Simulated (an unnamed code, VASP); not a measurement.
Two plane-wave programs on Ta2NF2

```
Ta N F
1.0
     3.34600    0.00000    0.00000
    -1.67300    2.89772    0.00000
     0.00000    0.00000   34.00000
Ta N F
2 1 2
Direct
  0.33333 0.66667 0.52870
  0.66667 0.33333 0.47130
  0.00000 0.00000 0.50000
  0.66667 0.33333 0.56725
  0.33333 0.66667 0.43275
```

Change from the starting cell: biaxial strain +0.020, atoms relaxed.

Alike in both runs: functional PBE; dispersion D3(BJ); k mesh 12 × 12 × 1; occupations gaussian, width 0.1 eV; no spin polarisation.

The unnamed code relaxed the structure, and its values are those at the end. VASP's run is a single point on that final structure, the one shown.

|  | VASP | unnamed code |
| --- | --- | --- |
| version | VASP 6.6.1 | unnamed code |
| potentials or method | VASP PAW PBE potentials, release 64 (Ta_pv, N, F) | scalar-relativistic, plane waves, PAW |
| plane-wave cutoff (eV) | 520 | 420 |
| valence electrons in the cell | 41 | 45 |

|  | VASP | unnamed code | unnamed code less VASP |
| --- | --- | --- | --- |
| gap on the k mesh at the Fermi level (eV) | none | none | - |
| rms of the force components (eV/Å) | 0.015 | 0.000 | -0.0153 |
| work function, face that differs most (eV) | 3.67 | 3.73 | +0.053 |

A gap of «none» marks a metal or a gap that the smearing closes. With one functional, cell and mesh, what is left measures potentials, basis and numerics. The two sets of potentials don't hold the same shells in valence. The unnamed code warned: «stress_scf_threshold_loose».

Caveats: an odd number of electrons without spin polarisation forces a metal; a magnetic or distorted state may lie lower. Spin-orbit coupling is left out, which matters for the levels of Ta.
